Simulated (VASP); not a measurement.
Output of a VASP run:

### OUTCAR
```
 ion  position               nearest neighbor table
   1  0.333  0.667  0.125-   8 2.78   5 2.78   8 2.78   5 2.78   5 2.78   8 2.78
   2  0.667  0.333  0.625-   7 2.78   6 2.78   7 2.78   6 2.78   6 2.78   7 2.78
   3  0.667  0.333  0.875-   7 2.78   5 2.78   7 2.78   5 2.78   5 2.78   7 2.78
   4  0.333  0.667  0.375-   8 2.78   6 2.78   8 2.78   6 2.78   6 2.78   8 2.78
   5  0.000  0.000  0.000-   1 2.78   3 2.78   3 2.78   1 2.78   3 2.78   1 2.78
   6  0.000  0.000  0.500-   2 2.78   4 2.78   2 2.78   4 2.78   2 2.78   4 2.78
   7  0.333  0.667  0.750-   2 2.78   3 2.78   2 2.78   3 2.78   2 2.78   3 2.78
   8  0.667  0.333  0.250-   1 2.78   4 2.78   1 2.78   4 2.78   1 2.78   4 2.78
 Subroutine IBZKPT returns following result:
 Found     24 irreducible k-points:

 Following reciprocal coordinates:
            Coordinates               Weight
  0.125000  0.125000  0.500000      2.000000
 -0.125000  0.250000  0.500000      2.000000
 -0.250000  0.125000  0.500000      2.000000
  0.375000  0.125000  0.500000      2.000000
 -0.125000  0.500000  0.500000      2.000000
  0.500000  0.375000  0.500000      2.000000
 -0.375000  0.500000  0.500000      2.000000
  0.125000  0.375000  0.500000      2.000000
  0.500000 -0.125000  0.500000      2.000000
 -0.375000  0.125000  0.500000      2.000000
 -0.125000 -0.250000  0.500000      2.000000
  0.250000 -0.375000  0.500000      2.000000
  0.375000 -0.250000  0.500000      2.000000
  0.125000 -0.375000  0.500000      2.000000
 -0.250000 -0.125000  0.500000      2.000000
 -0.125000  0.125000  0.500000      2.000000
 -0.125000 -0.000000  0.500000      2.000000
  0.000000 -0.125000  0.500000      2.000000
  0.375000  0.375000  0.500000      2.000000
 -0.375000 -0.250000  0.500000      2.000000
  0.250000  0.375000  0.500000      2.000000
 -0.375000  0.375000  0.500000      2.000000
 -0.375000 -0.000000  0.500000      2.000000
  0.000000 -0.375000  0.500000      2.000000
   k-points           NKPTS =     24   k-points in BZ     NKDIM =     24   number of bands    NBANDS=     51
   number of dos      NEDOS =    301   number of ions     NIONS =      8
   total plane-waves  NPLWV =  46080
   dimension x,y,z NGX =    24 NGY =   24 NGZ =   80
   dimension x,y,z NGXF=    48 NGYF=   48 NGZF=  160
   ions per type =               4   4
   PREC   = accura    normal or accurate (medium, high low for compatibility)
   ISTART =      0    job   : 0-new  1-cont  2-samecut
   ICHARG =      2    charge: 1-file 2-atom 10-const
   ISPIN  =      2    spin polarized calculation?
   LNONCOLLINEAR =      F non collinear calculations
   LSORBIT =      F    spin-orbit coupling
   INIWAV =      1    electr: 0-lowe 1-rand  2-diag
   ENCUT  =  300.0 eV  22.05 Ry    4.70 a.u.   5.49  5.49 18.51*2*pi/ulx,y,z
   NELM   =    100;   NELMIN=  2; NELMDL= -5     # of ELM steps
   EDIFF  = 0.1E-05   stopping-criterion for ELM
   LREAL  =      F    real-space projection
   NLSPLINE    = F    spline interpolate recip. space projectors
   LMAXMIX     =    4 max onsite mixed and CHGCAR
   VOSKOWN=      0    Vosko Wilk Nusair interpolation
   EDIFFG = 0.1E-04   stopping-criterion for IOM
   NSW    =      0    number of steps for IOM
   NBLOCK =      1;   KBLOCK =      1    inner block; outer block
   IBRION =     -1    ionic relax: 0-MD 1-quasi-New 2-CG
   NFREE  =      0    steps in history (QN), initial steepest desc. (CG)
   ISIF   =      2    stress and relaxation
   ISYM   =      0    0-nonsym 1-usesym 2-fastsym
   TEIN   =    0.0    initial temperature
   TEBEG  =    0.0;   TEEND  =   0.0 temperature during run
   SMASS  =  -3.00    Nose mass-parameter (am)
   PSTRESS=    0.0 pullay stress
   NELECT =      72.0000    total number of electrons
   EFERMI =   0.00;   METHOD = LEGACY
   ISMEAR =     1;   SIGMA  =   0.14  broadening in eV -4-tet -1-fermi 0-gaus
   IALGO  =     38    algorithm
   LDIAG  =      T    sub-space diagonalisation (order eigenvalues)
   IMIX   =      4    mixing-type and parameters
     AMIX     =   0.40;   BMIX     =  1.00
     AMIX_MAG =   1.60;   BMIX_MAG =  1.00
     AMIN     =   0.10
   GGA     = PE    functional components
   VOSKOWN =     0    Vosko Wilk Nusair interpolation
...
```

### OSZICAR
```
       N       E                     dE             d eps       ncg     rms          rms(c)
DAV:   1     0.554092309756E+03    0.55409E+03   -0.28833E+04  5736   0.978E+02
DAV:   2    -0.148908650677E+02   -0.56898E+03   -0.53582E+03  5534   0.327E+02
DAV:   3    -0.546465060653E+02   -0.39756E+02   -0.38428E+02  5667   0.953E+01
DAV:   4    -0.557721034065E+02   -0.11256E+01   -0.11191E+01  5454   0.144E+01
DAV:   5    -0.557901751838E+02   -0.18072E-01   -0.18062E-01  5629   0.226E+00    0.202E+01
DAV:   6    -0.569473428150E+02   -0.11572E+01   -0.63952E+01  5457   0.547E+01    0.294E+01
DAV:   7    -0.512888778840E+02    0.56585E+01   -0.23043E+01  5160   0.374E+01    0.935E+00
DAV:   8    -0.517229216990E+02   -0.43404E+00   -0.15171E+00  5224   0.489E+00    0.441E+00
DAV:   9    -0.517198235154E+02    0.30982E-02   -0.54613E-01  5356   0.435E+00    0.216E+00
DAV:  10    -0.517293614021E+02   -0.95379E-02   -0.73290E-02  5730   0.161E+00    0.147E+00
DAV:  11    -0.517356129107E+02   -0.62515E-02   -0.10757E-01  5951   0.221E+00    0.128E+00
DAV:  12    -0.517298704038E+02    0.57425E-02   -0.57397E-02  5925   0.164E+00    0.547E-01
DAV:  13    -0.517309384809E+02   -0.10681E-02   -0.91759E-03  5604   0.585E-01    0.198E-01
DAV:  14    -0.517310019410E+02   -0.63460E-04   -0.82838E-04  5672   0.211E-01    0.186E-01
DAV:  15    -0.517309638296E+02    0.38111E-04   -0.13026E-04  5730   0.109E-01    0.149E-01
DAV:  16    -0.517309554685E+02    0.83612E-05   -0.71106E-05  5732   0.753E-02    0.714E-02
DAV:  17    -0.517309595006E+02   -0.40321E-05   -0.96844E-05  5878   0.989E-02    0.405E-02
DAV:  18    -0.517309626245E+02   -0.31239E-05   -0.65433E-05  5756   0.793E-02    0.268E-02
DAV:  19    -0.517309698799E+02   -0.72554E-05   -0.22883E-05  5435   0.391E-02    0.135E-02
DAV:  20    -0.517309703362E+02   -0.45623E-06   -0.20073E-06  3095   0.127E-02
   1 F= -.51730970E+02 E0= -.51725541E+02  d E =-.162875E-01  mag=    14.8079
```

### OUTCAR
```
------------------------ aborting loop because EDIFF is reached ----------------------------------------
  FORCE on cell =-STRESS in cart. coord.  units (eV):
  Direction    XX          YY          ZZ          XY          YZ          ZX
  --------------------------------------------------------------------------------------
  Total        0.9545153      0.9542329     -2.8839671     -0.0002209      0.0000083      0.0000058
  in kB        8.9201289      8.9174896    -26.9512252     -0.0020648      0.0000773      0.0000544
  external PRESSURE =      -3.0378689 kB  Pullay stress =       0.0000000 kB
  volume of cell :      171.44
      direct lattice vectors                 reciprocal lattice vectors
     3.885959000  0.000000000  0.000000000     0.257336735  0.148573436  0.000000000
    -1.942980000  3.365340000  0.000000000     0.000000000  0.297146796  0.000000000
     0.000000000  0.000000000 13.109774000     0.000000000  0.000000000  0.076278966
 POSITION                                       TOTAL-FORCE (eV/Angst)
 -----------------------------------------------------------------------------------
     -0.00000      2.24356      1.63872         0.000015     -0.000007      0.200992
      1.94298      1.12178      8.19361        -0.000012      0.000010      0.200883
      1.94298      1.12178     11.47105        -0.000014      0.000008     -0.200941
     -0.00000      2.24356      4.91617         0.000011     -0.000010     -0.200933
      0.00000      0.00000      0.00000        -0.000000     -0.000000      0.000049
      0.00000      0.00000      6.55489         0.000000     -0.000000      0.000091
     -0.00000      2.24356      9.83233         0.000008     -0.000003     -0.000141
      1.94298      1.12178      3.27744        -0.000008      0.000003      0.000000
 -----------------------------------------------------------------------------------
    total drift:                                0.000001     -0.000001      0.000012
  FREE ENERGIE OF THE ION-ELECTRON SYSTEM (eV)
  ---------------------------------------------------
  free  energy   TOTEN  =       -51.7309703362 eV

  energy  without entropy=      -51.7146827977  energy(sigma->0) =      -51.72554116

 total charge

# of ion       s       p       d       tot
------------------------------------------
    1        0.280   6.194   5.008  11.482
    2        0.280   6.194   5.009  11.482
    3        0.280   6.194   5.008  11.482
    4        0.280   6.194   5.008  11.482
    5        1.143   1.297   0.039   2.479
    6        1.143   1.297   0.039   2.479
    7        1.143   1.295   0.039   2.477
    8        1.143   1.295   0.039   2.477
--------------------------------------------------
tot          5.692  29.959  20.190  55.840

 magnetization (x)

# of ion       s       p       d       tot
------------------------------------------
    1        0.065   0.033   3.544   3.642
    2        0.065   0.033   3.544   3.642
    3        0.065   0.033   3.544   3.642
    4        0.065   0.033   3.544   3.642
    5        0.014  -0.123   0.012  -0.097
    6        0.014  -0.123   0.012  -0.097
    7        0.014  -0.122   0.006  -0.101
    8        0.014  -0.122   0.006  -0.101
--------------------------------------------------
tot          0.317  -0.356  14.211  14.172
```
(Selected blocks of OUTCAR.)

File POSCAR:
```
MnSb
1
    3.8859590000     0.0000000000     0.0000000000
   -1.9429800000     3.3653400000     0.0000000000
    0.0000000000     0.0000000000    13.1097740000
Mn Sb
4 4
Direct
  0.3333330000   0.6666670000   0.1250000000
  0.6666670000   0.3333330000   0.6250000000
  0.6666670000   0.3333330000   0.8750000000
  0.3333330000   0.6666670000   0.3750000000
  0.0000000000   0.0000000000   0.0000000000
  0.0000000000   0.0000000000   0.5000000000
  0.3333330000   0.6666670000   0.7500000000
  0.6666670000   0.3333330000   0.2500000000
```

Task: Reconstruct the remaining input files.

Result: This is not unique; one that fits is the input of the run itself, PBE GGA, plane waves, VASP's PBE PAW potentials (set 64).

### INCAR
```
SYSTEM = MnSb
PREC = Accurate
ENCUT = 300
EDIFF = 1E-6
NELM = 100
ALGO = Normal
LREAL = .FALSE.
LASPH = .TRUE.
ISMEAR = 1
SIGMA = 0.136
GGA = PE
LMAXMIX = 4
LWAVE = .FALSE.
LCHARG = .FALSE.
ISIF = 2
ISPIN = 2
MAGMOM = 4.0 4.0 4.0 4.0 0.0 0.0 0.0 0.0
LORBIT = 11
ISYM = 0
```

### KPOINTS
```
Automatic mesh
0
Gamma
4 4 1
0.5 0.5 0.5
```

POTCAR, in this order: Mn_pv Sb (PBE.64 set). Program: vasp_std.

At this cut-off the stress carries a Pulay error, which pulls relaxed volumes low. The moments were started parallel, and other spin orders were not tried in this run.

The structure was generated: MnSb was put into an ordered model structure, which need not be its known phase. The cell was not relaxed at this level. The k-mesh is coarse (spacing up to 0.48 per Å, 2π included), so the numbers may not be converged in it. The run is one of a series of settings (ISYM = 0 against the base run), some of them coarse on purpose.
